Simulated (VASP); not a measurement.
```
CELL_PARAMETERS angstrom
      3.22789     0.00000     0.00000
      0.00000     3.22789     0.00000
      0.00000     0.00000     3.22789
ATOMIC_POSITIONS crystal
  Dy 0.00000 0.00000 0.00000
```

All values below come from r2SCAN meta-GGA, VASP's PBE PAW potentials (set 64) (plane waves; VASP). Settings: 400 eV cut-off, 13×13×13 Γ-centred mesh, tetrahedra with Blöchl corrections, potentials Dy_3.

The 4f electrons are frozen in the core of the lanthanide potential, so the 4f levels and their magnetism are missing from this density of states.

Q: Tabulate the total density of states (states/eV per cell) against energy (eV; zero at the valence-band maximum or, without a gap, the Fermi level).

A: 
```
E (eV) | DOS (states/eV)
    -9.96 |  0.00
    -9.61 |  0.00
    -9.26 |  0.00
    -8.90 |  0.00
    -8.55 |  0.00
    -8.20 |  0.00
    -7.85 |  0.00
    -7.62 |  0.00
    -7.26 |  0.00
    -6.91 |  0.00
    -6.56 |  0.00
    -6.21 |  0.00
    -5.86 |  0.00
    -5.51 |  0.00
    -5.16 |  0.00
    -4.81 | # 0.06
    -4.45 | # 0.10
    -4.10 | ## 0.14
    -3.75 | ## 0.18
    -3.40 | ## 0.22
    -3.17 | ### 0.25
    -2.81 | ### 0.31
    -2.46 | #### 0.39
    -2.11 | ######## 0.76
    -1.76 | ################# 1.53
    -1.41 | ################ 1.46
    -1.06 | ### 0.30
    -0.71 | ## 0.16
    -0.35 | ############### 1.39
     0.00 | ############################## 2.69
     0.35 | ########################## 2.30
     0.70 | ################## 1.64
     1.05 | ############# 1.16
     1.28 | ########### 1.03
     1.64 | ###### 0.55
     1.99 | ######## 0.69
     2.34 | ################# 1.51
     2.69 | ################# 1.53
     3.04 | ############# 1.21
     3.39 | ########### 0.97
```
Within 2 eV below the Fermi level the largest weight inside VASP's projection spheres is Dy d, then Dy p.

The structure was generated: Dy was put into the simple-cubic type (Pm-3m), which need not be its known phase. It was relaxed first.
